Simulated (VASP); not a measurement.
# ZrPbO3 (Pm-3m) in VASP: single point with PBEsol

Aim: the single point of ZrPbO3 with PBEsol.

Everything below comes from runs of VASP 6.6.1. Logs are shortened: lines on timing, memory, paths and dates and some standing lists are left out, and cuts for length are marked.

## Step 1: The cell of the first run

The structure is cubic, space group Pm-3m (No. 221). The conventional cell has a = 4.141 Å, b = 4.141 Å, c = 4.141 Å, α = 90.00°, β = 90.00°, γ = 90.00°. Within 3.9 Å of Pb (site symmetry m-3m) lie 12 O at 2.93 Å and 8 Zr at 3.59 Å. Within 2.7 Å of O (site symmetry 4/mmm) lie 2 Zr at 2.07 Å. Zr (site symmetry m-3m) has 6 O at 2.07 Å within 2.7 Å.

## Step 2: Single point, PBEsol

Contents of INCAR:

```
SYSTEM = ZrPbO3
  PREC = Accurate
  ENCUT = 600
  EDIFF = 1E-6
  ISMEAR = 0
  SIGMA = 0.02
  LREAL = .False.
  LASPH = .True.
  NELM = 120
  ALGO = Normal
  ISIF = 2
  LWAVE = .False.
  LCHARG = .False.
  GGA = PS
  NBANDS = 30
  GGA_COMPAT = .False.
```

Contents of KPOINTS:

```
regular mesh
0
Gamma
  8 8 8
  0 0 0
```

Contents of POSCAR:

```
ZrPbO3
1.0
    4.1411442471      0.0000000000      0.0000000000
    0.0000000000      4.1411442471      0.0000000000
    0.0000000000      0.0000000000      4.1411442471
Pb O Zr
1 3 1
Direct
    0.0000000000      0.0000000000      0.0000000000
    0.5000000000      0.5000000000      0.0000000000
    0.0000000000      0.5000000000      0.5000000000
    0.5000000000      0.0000000000      0.5000000000
    0.5000000000      0.5000000000      0.5000000000
```

Potentials or basis: VASP PAW PBE potentials, release 64 (Pb_d, O, Zr_sv).

Started as:

```
cat potpaw_PBE.64/Pb_d/POTCAR potpaw_PBE.64/O/POTCAR potpaw_PBE.64/Zr_sv/POTCAR > POTCAR
mpirun -np 1 vasp_std > vasp.out
```

OUTCAR:

```text
SYSTEM = ZrPbO3
   PREC = Accurate
   ENCUT = 600
   EDIFF = 1E-6
   ISMEAR = 0
   LREAL = .False.
   LASPH = .True.
   NELM = 120
   ISIF = 2
   GGA = PS

 ion  position               nearest neighbor table
   1  0.000  0.000  0.000-   2 2.93   3 2.93   4 2.93   3 2.93   4 2.93   2 2.93   3 2.93   3 2.93
                             2 2.93   4 2.93   4 2.93   2 2.93   5 3.59   5 3.59   5 3.59   5 3.59
   2  0.500  0.500  0.000-   5 2.07   5 2.07   1 2.93   1 2.93   1 2.93   1 2.93
   3  0.000  0.500  0.500-   5 2.07   5 2.07   1 2.93   1 2.93   1 2.93   1 2.93
   4  0.500  0.000  0.500-   5 2.07   5 2.07   1 2.93   1 2.93   1 2.93   1 2.93
   5  0.500  0.500  0.500-   2 2.07   3 2.07   4 2.07   2 2.07   4 2.07   3 2.07   1 3.59   1 3.59
                             1 3.59   1 3.59   1 3.59   1 3.59   1 3.59   1 3.59

  LATTYP: Found a simple cubic cell.
 ALAT       =     4.1411442471

  Lattice vectors:

 A1 = (   4.1411442471,   0.0000000000,   0.0000000000)
 A2 = (   0.0000000000,   4.1411442471,   0.0000000000)
 A3 = (   0.0000000000,   0.0000000000,   4.1411442471)

Analysis of symmetry for initial positions (statically):
=====================================================================
 Subroutine PRICEL returns:
 Original cell was already a primitive cell.

 Routine SETGRP: Setting up the symmetry group for a
 simple cubic supercell.

 Subroutine GETGRP returns: Found 48 space group operations
 (whereof 48 operations were pure point group operations)
 out of a pool of 48 trial point group operations.

The static configuration has the point symmetry O_h .

Analysis of symmetry for dynamics (positions and initial velocities):
=====================================================================
 Subroutine PRICEL returns:
 Original cell was already a primitive cell.

 Routine SETGRP: Setting up the symmetry group for a
 simple cubic supercell.

 Subroutine GETGRP returns: Found 48 space group operations
 (whereof 48 operations were pure point group operations)
 out of a pool of 48 trial point group operations.

The dynamic configuration has the point symmetry O_h .

 Subroutine INISYM returns: Found 48 space group operations
 (whereof 48 operations are pure point group operations),
 and found     1 'primitive' translations

----------------------------------------------------------------------------------------

                                     Primitive cell

  volume of cell :      71.0168

  direct lattice vectors                    reciprocal lattice vectors
     4.141144247  0.000000000  0.000000000     0.241479152  0.000000000  0.000000000
     0.000000000  4.141144247  0.000000000     0.000000000  0.241479152  0.000000000
     0.000000000  0.000000000  4.141144247     0.000000000  0.000000000  0.241479152

  length of vectors
     4.141144247  4.141144247  4.141144247     0.241479152  0.241479152  0.241479152

  position of ions in fractional coordinates (direct lattice)
     0.000000000  0.000000000  0.000000000
     0.500000000  0.500000000  0.000000000
     0.000000000  0.500000000  0.500000000
     0.500000000  0.000000000  0.500000000
     0.500000000  0.500000000  0.500000000

  ion indices of the primitive-cell ions
   primitive index   ion index
                 1           1
                 2           2
                 3           3
                 4           4
                 5           5

----------------------------------------------------------------------------------------

 KPOINTS: regular mesh

Automatic generation of k-mesh.
 Grid dimensions read from file:
 generate k-points for:    8    8    8

 Generating k-lattice:

  Cartesian coordinates                     Fractional coordinates (reciprocal lattice)
     0.030184894  0.000000000  0.000000000     0.125000000  0.000000000  0.000000000
     0.000000000  0.030184894  0.000000000     0.000000000  0.125000000  0.000000000
     0.000000000  0.000000000  0.030184894     0.000000000  0.000000000  0.125000000

  Length of vectors
     0.030184894  0.030184894  0.030184894

  Shift w.r.t. Gamma in fractional coordinates (k-lattice)
     0.000000000  0.000000000  0.000000000

 Subroutine IBZKPT returns following result:
 ===========================================

 Found     35 irreducible k-points:

 Following reciprocal coordinates:
            Coordinates               Weight
  0.000000  0.000000  0.000000      1.000000
  0.125000  0.000000  0.000000      6.000000
  0.250000  0.000000  0.000000      6.000000
  0.375000  0.000000  0.000000      6.000000
  0.500000  0.000000  0.000000      3.000000
  0.125000  0.125000  0.000000     12.000000
[... 16 lines left out ...]
  0.375000  0.375000  0.125000     24.000000
  0.500000  0.375000  0.125000     24.000000
 [... further k-points ...]
   k-points           NKPTS =     35   k-points in BZ     NKDIM =     35   number of bands    NBANDS=     30
   number of dos      NEDOS =    301   number of ions     NIONS =      5
   total plane-waves  NPLWV =  46656
   dimension x,y,z NGX =    36 NGY =   36 NGZ =   36
   dimension x,y,z NGXF=    72 NGYF=   72 NGZF=   72
   ions per type =               1   3   1
   NGX,Y,Z   is equivalent  to a cutoff of  14.45, 14.45, 14.45 a.u.
   NGXF,Y,Z  is equivalent  to a cutoff of  28.90, 28.90, 28.90 a.u.
 SYSTEM =  ZrPbO3
   PREC   = accura    normal or accurate (medium, high low for compatibility)
   ISTART =      0    job   : 0-new  1-cont  2-samecut
   ICHARG =      2    charge: 1-file 2-atom 10-const
   ISPIN  =      1    spin polarized calculation?
   LNONCOLLINEAR =      F non collinear calculations
   LSORBIT =      F    spin-orbit coupling
   LASPH  =      T    aspherical Exc in radial PAW
   ENCUT  =  600.0 eV  44.10 Ry    6.64 a.u.   8.27  8.27  8.27*2*pi/ulx,y,z
   NELM   =    120;   NELMIN=  2; NELMDL= -5     # of ELM steps
   EDIFF  = 0.1E-05   stopping-criterion for ELM
   LREAL  =      F    real-space projection
   EDIFFG = 0.1E-04   stopping-criterion for IOM
   NSW    =      0    number of steps for IOM
   IBRION =     -1    ionic relax: 0-MD 1-quasi-New 2-CG
   NFREE  =      0    steps in history (QN), initial steepest desc. (CG)
   ISIF   =      2    stress and relaxation
   ISYM   =      2    0-nonsym 1-usesym 2-fastsym
   POTIM  = 0.5000    time-step for ionic-motion
   TEBEG  =    0.0;   TEEND  =   0.0 temperature during run
   PSTRESS=    0.0 pullay stress
   NELECT =      44.0000    total number of electrons
   NUPDOWN=      -1.0000    fix difference up-down
   EMIN   =  10.00;   EMAX   =-10.00  energy-range for DOS
   EFERMI =   0.00;   METHOD = LEGACY
   ISMEAR =     0;   SIGMA  =   0.02  broadening in eV -4-tet -1-fermi 0-gaus
   EFERMI_NEDOS =   21; number of points for ismear=-14 and -15
   IALGO  =     38    algorithm
   IMIX   =      4    mixing-type and parameters
     AMIX     =   0.40;   BMIX     =  1.00
     AMIX_MAG =   1.60;   BMIX_MAG =  1.00
  volume/ion in A,a.u.               =      14.20        95.85
  Fermi-wavevector in a.u.,A,eV,Ry     =   1.395636  2.637369 26.501410  1.947799
  Thomas-Fermi vector in A             =   2.519068
   LORBIT       =      0    0 simple, 1 ext, 2 COOP (PROOUT), +10 PAW based schemes
   GGA     = PS    functional components
   LHFCALC =     F    Hartree Fock is set to
   AEXX    =    0.0000 exact exchange contribution
   IVDW    =     0    specifies the selected vdW correction
   LEPSILON=     F    determine dielectric tensor
   LRPA    =     F    only Hartree local field effects (RPA)
 non-spin polarized calculation
 Gauss-broadening in eV      SIGMA  =   0.02
  energy-cutoff  :      600.00
  volume of cell :       71.02
 maximum number of plane-waves:      2392
 NGX is ok and might be reduce to    36
   NGX = 17   NGY = 17   NGZ = 17

 number of electron      43.9999992 magnetization

 Free energy of the ion-electron system (eV)
  ---------------------------------------------------
  ext. energy  EPLUGINS =         0.00000000
  ---------------------------------------------------
  free energy    TOTEN  =       -41.10188318 eV

  energy without entropy =      -41.10188318  energy(sigma->0) =      -41.10188318

 E-fermi :   5.4903     XC(G=0): -11.2803

 val. band max:        5.4034037638   @ k =   0.5000   0.5000   0.0000
 cond. band min:       7.7337584420   @ k =   0.5000   0.0000   0.0000
 fundamental gap:      2.3303546782
 Fermi energy:         5.4902707319

 k-point     1 :       0.0000    0.0000    0.0000
  band No.  band energies     occupation
      1     -41.3390      2.00000
      2     -19.5825      2.00000
      3     -19.5825      2.00000
      4     -19.5825      2.00000
      5     -11.3341      2.00000
      6     -10.9182      2.00000
[... 22 lines left out ...]
     29      13.0628      0.00000
     30      13.0628      0.00000

 k-point     2 :       0.1250    0.0000    0.0000
  band No.  band energies     occupation
      1     -41.3384      2.00000
      2     -19.6291      2.00000
      3     -19.5814      2.00000
      4     -19.5814      2.00000
      5     -11.2632      2.00000
      6     -10.8951      2.00000
[... 22 lines left out ...]
     29      13.0910      0.00000
     30      13.6353      0.00000

 k-point     3 :       0.2500    0.0000    0.0000
  band No.  band energies     occupation
      1     -41.3370      2.00000
      2     -19.7376      2.00000
      3     -19.5789      2.00000
      4     -19.5789      2.00000
      5     -11.1482      2.00000
      6     -10.8325      2.00000
[... 22 lines left out ...]
     29      13.1442      0.00000
     30      14.7040      0.00000

 k-point     4 :       0.3750    0.0000    0.0000
  band No.  band energies     occupation
      1     -41.3355      2.00000
      2     -19.8410      2.00000
      3     -19.5764      2.00000
      4     -19.5764      2.00000
      5     -11.0698      2.00000
      6     -10.7544      2.00000
[... 616 lines left out ...]
     29      14.5269      0.00000
     30      16.7362      0.00000

 k-point    23 :       0.3750    0.3750    0.1250
  band No.  band energies     occupation
      1     -41.3314      2.00000
      2     -19.8311      2.00000
      3     -19.8296      2.00000
      4     -19.6155      2.00000
      5     -10.9385      2.00000
      6     -10.3164      2.00000
[... 22 lines left out ...]
     29      14.6760      0.00000
     30      17.2990      0.00000

 k-point    24 :       0.5000    0.3750    0.1250
  band No.  band energies     occupation
      1     -41.3308      2.00000
      2     -19.8713      2.00000
      3     -19.8288      2.00000
      4     -19.6143      2.00000
      5     -10.9584      2.00000
      6     -10.3114      2.00000
[... 22 lines left out ...]
     29      14.6580      0.00000
     30      17.4059      0.00000

 [... further k-points ...]

------------------------ aborting loop because EDIFF is reached ----------------------------------------

  FORCE on cell =-STRESS in cart. coord.  units (eV):
  Direction    XX          YY          ZZ          XY          YZ          ZX
  --------------------------------------------------------------------------------------
  -------------------------------------------------------------------------------------
  Total        0.0513603      0.0513603      0.0513603     -0.0000000      0.0000000     -0.0000000
  in kB        1.1587157      1.1587157      1.1587157     -0.0000000      0.0000000     -0.0000000
  external PRESSURE =       1.1587157 kB  Pullay stress =       0.0000000 kB

 VOLUME and BASIS-vectors are now :
 -----------------------------------------------------------------------------
  energy-cutoff  :      600.00
  volume of cell :       71.02
      direct lattice vectors                 reciprocal lattice vectors
     4.141144247  0.000000000  0.000000000     0.241479152  0.000000000  0.000000000
     0.000000000  4.141144247  0.000000000     0.000000000  0.241479152  0.000000000
     0.000000000  0.000000000  4.141144247     0.000000000  0.000000000  0.241479152

 POSITION                                       TOTAL-FORCE (eV/Angst)
 -----------------------------------------------------------------------------------
      0.00000      0.00000      0.00000         0.000000      0.000000      0.000000
      2.07057      2.07057      0.00000         0.000000      0.000000      0.000000
      0.00000      2.07057      2.07057         0.000000      0.000000      0.000000
      2.07057      0.00000      2.07057         0.000000      0.000000      0.000000
      2.07057      2.07057      2.07057         0.000000      0.000000      0.000000
 -----------------------------------------------------------------------------------
    total drift:                                0.000000      0.000000      0.000000

  FREE ENERGIE OF THE ION-ELECTRON SYSTEM (eV)
  ---------------------------------------------------
  free  energy   TOTEN  =       -41.1018831838 eV

  energy  without entropy=      -41.1018831838  energy(sigma->0) =      -41.10188318
```

Wall time 2.6 min (1 thread of Intel Xeon 8481C, shared host); peak memory 0.26 GiB.

What came out:

| Property | Result |
| --- | --- |
| Free energy | -41.1019 eV |
| Pressure | 0.1 GPa |
| Band gap on the k mesh | 2.33 eV (least direct gap 2.36 eV) |

Levels at points of the mesh, in eV from the valence-band top:
```tsv
k point	band 19	band 20	band 21	band 22	band 23	band 24	band 25	band 26
(0.00, 0.00, 0.00)	-1.04	-0.39	-0.39	-0.39	3.69	3.69	3.69	6.48
(0.50, 0.00, 0.00)	-1.29	-0.43	-0.43	-0.03	2.33	3.73	5.10	5.10
(0.50, 0.50, 0.00)	-2.11	-1.60	-0.76	0.00	4.30	4.44	4.44	5.94
(0.50, 0.50, 0.50)	-3.55	-0.03	-0.03	-0.03	5.68	5.68	5.68	7.29
```

Caveat: the PAW data sets were made with another functional, which shifts forces and pressure a little; spin-orbit coupling is left out, which moves the levels of the heavy elements.
